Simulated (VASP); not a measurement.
A cell of InN (wurtzite) near equilibrium:

```xyz
4
Lattice="1.7930 -3.1056 0.0000 1.7930 3.1056 0.0000 0.0000 0.0000 5.7834" Properties=species:S:1:pos:R:3 pbc="T T T"
In     1.7930    -1.0352     2.8908
In     1.7930     1.0352     5.7825
N      1.7930    -1.0352     5.0845
N      1.7930     1.0352     2.1928
```

Method: PBE GGA, VASP's PBE PAW potentials (set 64) (plane waves; VASP).

| run | ΔE (meV/atom) | σxx | σyy | σzz | largest shear component, with its sign (GPa) | largest force (eV/Å) |
|---|---|---|---|---|---|---|
| as it is | 0.0 | -0.24 | -0.24 | 0.05 | 0.00 | 0.002 |
| after one change | 4.5 | -0.79 | -0.79 | 1.47 | 0.00 | 0.748 |
Stress is in GPa, positive when the cell is compressed.

Problem. Name the change that produced these shifts.
A. atom 2 (In) moved by 0.050 Å along z
B. atom 3 (N) moved by 0.025 Å along z
C. isotropic strain of -0.5 %
D. biaxial strain of +1.5 % in the xz plane

Solution. A, atom 2 (In) moved by 0.050 Å along z

The compound is InN in the wurtzite structure.
